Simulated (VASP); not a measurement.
Level of theory: r2SCAN meta-GGA, VASP's PBE PAW potentials (set 64) (plane waves; VASP).

VASP input:

KPOINTS:
```
Automatic mesh
0
gamma
  8 8 8
```

### POSCAR
```
AlSb
1
    0.0000000000     3.0914156127     3.0914156127
    3.0450443785     0.0000000000     3.0914156127
    3.0450443785     3.0914156127     0.0000000000
Al Sb
1 1
Direct
  0.0000000000   0.0000000000   0.0000000000
  0.2500000000   0.2500000000   0.2500000000
```

**INCAR**
```
SYSTEM = AlSb
PREC = Accurate
ENCUT = 480
EDIFF = 1E-7
NELM = 100
ALGO = Normal
LREAL = .FALSE.
LASPH = .TRUE.
ISMEAR = 0
SIGMA = 0.05
METAGGA = R2SCAN
LMIXTAU = .TRUE.
LMAXMIX = 4
LWAVE = .FALSE.
LCHARG = .FALSE.
ISIF = 2
IBRION = 2
NSW = 30
EDIFFG = -0.01
```

POTCAR, in this order: Al Sb (PBE.64 set). Program: vasp_std.

The resulting files:

OSZICAR:
```
       N       E                     dE             d eps       ncg     rms          rms(c)
DAV:   1    -0.969460152363E+01   -0.96946E+01   -0.27417E+03   944   0.696E+02
DAV:   2    -0.332863034193E+02   -0.23592E+02   -0.22702E+02  1184   0.888E+01
DAV:   3    -0.338657519433E+02   -0.57945E+00   -0.57945E+00  1216   0.173E+01
DAV:   4    -0.338693931517E+02   -0.36412E-02   -0.36412E-02  1416   0.168E+00
DAV:   5    -0.338694086627E+02   -0.15511E-04   -0.15511E-04  1248   0.922E-02    0.396E+00
DAV:   6    -0.329199831962E+02    0.94943E+00   -0.26039E-01  1096   0.349E+00    0.265E+00
DAV:   7    -0.328833775426E+02    0.36606E-01   -0.21146E-01   976   0.293E+00    0.497E-01
DAV:   8    -0.329266949040E+02   -0.43317E-01   -0.11342E-01   944   0.260E+00    0.481E-01
DAV:   9    -0.329360164365E+02   -0.93215E-02   -0.12767E-02   960   0.875E-01    0.150E-01
DAV:  10    -0.329412593474E+02   -0.52429E-02   -0.93505E-03   960   0.893E-01    0.819E-02
DAV:  11    -0.329425078468E+02   -0.12485E-02   -0.19691E-03   992   0.425E-01    0.429E-02
DAV:  12    -0.329426414779E+02   -0.13363E-03   -0.26257E-04  1008   0.158E-01    0.268E-02
DAV:  13    -0.329427133165E+02   -0.71839E-04   -0.13217E-04  1008   0.109E-01    0.523E-03
DAV:  14    -0.329427238666E+02   -0.10550E-04   -0.16701E-05  1104   0.460E-02    0.327E-03
DAV:  15    -0.329427244365E+02   -0.56989E-06   -0.31715E-07  1400   0.512E-03    0.405E-03
DAV:  16    -0.329427241144E+02    0.32212E-06   -0.14488E-07   992   0.376E-03    0.509E-03
DAV:  17    -0.329427260308E+02   -0.19165E-05   -0.37378E-07   944   0.578E-03    0.228E-03
DAV:  18    -0.329427262077E+02   -0.17683E-06   -0.61142E-08   712   0.284E-03    0.202E-03
DAV:  19    -0.329427260267E+02    0.18095E-06   -0.13919E-08   472   0.134E-03    0.132E-03
DAV:  20    -0.329427259470E+02    0.79740E-07   -0.90312E-09   472   0.122E-03
   1 F= -.32942726E+02 E0= -.32942726E+02  d E =-.329427E+02
```

OUTCAR:
```
------------------------ aborting loop because EDIFF is reached ----------------------------------------
  FORCE on cell =-STRESS in cart. coord.  units (eV):
  Direction    XX          YY          ZZ          XY          YZ          ZX
  --------------------------------------------------------------------------------------
  Total        0.4854150      0.2442634      0.2442634      0.0000000      0.0000000      0.0000000
  in kB       13.3624264      6.7240455      6.7240455      0.0000000      0.0000000      0.0000000
  external PRESSURE =       8.9368392 kB  Pullay stress =       0.0000000 kB
  volume of cell :       58.20
      direct lattice vectors                 reciprocal lattice vectors
     0.000000000  3.091415613  3.091415613    -0.164201219  0.161738201  0.161738201
     3.045044379  0.000000000  3.091415613     0.164201219 -0.161738201  0.161738201
     3.045044379  3.091415613  0.000000000     0.164201219  0.161738201 -0.161738201
 POSITION                                       TOTAL-FORCE (eV/Angst)
 -----------------------------------------------------------------------------------
      0.00000      0.00000      0.00000        -0.000000     -0.000000     -0.000000
      1.52252      1.54571      1.54571         0.000000      0.000000      0.000000
 -----------------------------------------------------------------------------------
    total drift:                               -0.000002     -0.000003     -0.000003
  FREE ENERGIE OF THE ION-ELECTRON SYSTEM (eV)
  ---------------------------------------------------
  free  energy   TOTEN  =       -32.9427259470 eV

  energy  without entropy=      -32.9427259470  energy(sigma->0) =      -32.94272595

 reached required accuracy - stopping structural energy minimisation
```
(Selected blocks of OUTCAR.)

OUTCAR:
```
 val. band max:        4.6318880471   @ k =   0.0000   0.0000   0.0000

 cond. band min:       6.0145314369   @ k =   0.0000   0.5000   0.5000


 Fermi energy:         4.8389459584

 k-point     1 :       0.0000    0.0000    0.0000
  band No.  band energies     occupation
      1      -6.5361      2.00000
      2       4.5548      2.00000
      3       4.5548      2.00000
      4       4.6319      2.00000
      5       6.7137      0.00000
      6       7.9459      0.00000
      7       7.9774      0.00000
      8       7.9774      0.00000

 k-point     2 :       0.1250   -0.0000   -0.0000
  band No.  band energies     occupation
      1      -6.3850      2.00000
      2       3.1649      2.00000
      3       4.3537      2.00000
      4       4.4188      2.00000
      5       7.0952      0.00000
      6       8.2556      0.00000
      7       8.2738      0.00000
      8       8.7551      0.00000

 k-point     3 :       0.2500   -0.0000   -0.0000
  band No.  band energies     occupation
      1      -5.9599      2.00000
      2       1.2128      2.00000
      3       3.9738      2.00000
      4       4.0634      2.00000
      5       6.7336      0.00000
      6       8.6655      0.00000
      7       8.6997      0.00000
      8      10.7157      0.00000

 k-point     4 :       0.3750   -0.0000   -0.0000
  band No.  band energies     occupation
      1      -5.3905      2.00000
      2      -0.3461      2.00000
      3       3.6789      2.00000
      4       3.7887      2.00000
      5       6.4096      0.00000
      6       8.6458      0.00000
      7       8.7344      0.00000
      8      11.7838      0.00000

 k-point     5 :       0.5000   -0.0000   -0.0000
  band No.  band energies     occupation
      1      -5.0705      2.00000
      2      -1.0039      2.00000
      3       3.5725      2.00000
      4       3.6900      2.00000
      5       6.2943      0.00000
      6       8.5692      0.00000
      7       8.6702      0.00000
...
```

Unless said otherwise, spin-orbit coupling is left out, though it shifts the bands of the heavy elements here.

The compound is AlSb in the zinc blende structure. This cell was strained or had an atom moved on purpose.
